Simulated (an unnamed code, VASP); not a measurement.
# Two plane-wave programs on Mg3SeS2

File INCAR:

```
ALGO     = Normal         # electronic algorithm
EDIFF    = 1E-6           # SCF threshold, eV
EDIFFG   = -0.04          # ionic threshold
ENCUT    = 600            # plane-wave cutoff, eV
GGA      = PE             # functional
IBRION   = 2              # ionic algorithm
ISIF     = 3              # what is computed and relaxed
ISMEAR   = 0              # smearing method
LASPH    = T              # aspherical terms in the spheres
LCHARG   = F              # write CHGCAR
LREAL    = F              # projectors in reciprocal space
LWAVE    = F              # write WAVECAR
NELM     = 80             # most SCF steps
NSW      = 90             # ionic steps
PREC     = Accurate       # precision mode
SIGMA    = 0.1            # smearing width, eV
```

The input KPOINTS:

```
k-points
0
Gamma
  3 3 4
```

Contents of POSCAR:

```
Mg3SeS2
1.0
    6.2890393300      0.0000000000      0.0000000000
   -3.1445196700      5.4464678300      0.0000000000
    0.0000000000      0.0000000000      4.2261736500
Mg Se S
3 1 2
Direct
    0.5000000000      0.0000000000      0.0000000000
    0.0000000000      0.5000000000      0.0000000000
    0.5000000000      0.5000000000      0.0000000000
    0.0000000000      0.0000000000      0.5000000000
    0.3333333300      0.6666666700      0.0000000000
    0.6666666700      0.3333333300      0.0000000000
```

Input for the unnamed code:

```yaml
crystal:
  lattice:
    - [6.28903933, 0.0, 0.0]
    - [-3.14451967, 5.44646783, 0.0]
    - [0.0, 0.0, 4.22617365]
  atoms:
    - { symbol: Mg, position: [0.5, 0.0, 0.0] }
    - { symbol: Mg, position: [0.0, 0.5, 0.0] }
    - { symbol: Mg, position: [0.5, 0.5, 0.0] }
    - { symbol: Se, position: [0.0, 0.0, 0.5] }
    - { symbol: S, position: [0.33333333, 0.66666667, 0.0] }
    - { symbol: S, position: [0.66666667, 0.33333333, 0.0] }
basis:
  ecutwfc: 420
kpoints:
  mp_grid: { grid: [3, 3, 4] }
hamiltonian:
  xc: pbe
scf:
  occupations: { method: gaussian, width: 0.1 }
  lower_state_search: "off"
output:
  forces: true
  stress: true
  eigenvalues: true
relax:
  adjacent_minimum: "off"
  f_tol: 0.04
  max_steps: 70
  cell: { stress_tol: 0.4 }
```

Alike in both runs: task relaxation of cell and atoms; functional PBE; k mesh 3 × 3 × 4; occupations gaussian, width 0.1 eV; no spin polarisation.

```csv
,VASP,unnamed code
version,VASP 6.6.1,unnamed code
potentials or method,"VASP PAW PBE potentials, release 64 (Mg, Se, S)","scalar-relativistic, plane waves, PAW"
plane-wave cutoff (eV),600,420
valence electrons in the cell,24,58
```

|  | VASP | unnamed code | unnamed code less VASP |
| --- | --- | --- | --- |
| gap on the k mesh at the Fermi level, each at its own relaxed structure (eV) | none | none | - |
| relaxed volume (Å³/atom) | 34.01 | 33.92 | -0.094 |
| relaxed cell length with the largest relative difference (Å) | 3.789 | 3.780 | -0.0093 |
| energy change over the relaxation (meV/atom) | -2022 | -1978 | +44.0 |

A gap of «none» marks a metal or a gap that the smearing closes. The two sets of potentials don't hold the same shells in valence.

Caveats: the k mesh is coarse (spacing up to 0.38 Å⁻¹), so the values aren't converged; the volume moved by over 15 % (VASP).

Time and hardware:

- unnamed code: 98 s of wall time on 1 thread of an Intel Xeon at 2.5 GHz (Skylake/Cascade Lake), started by `dft run input.yaml --threads 1 --pin off --max-ram 2560MiB --backend cpu --events-out ev --progress --plain --runs-dir out`.

Each time is that of a single run on a shared host, so it is rough. The unnamed code's time covers its whole relaxation, of 13 steps. The unnamed code was a development build.
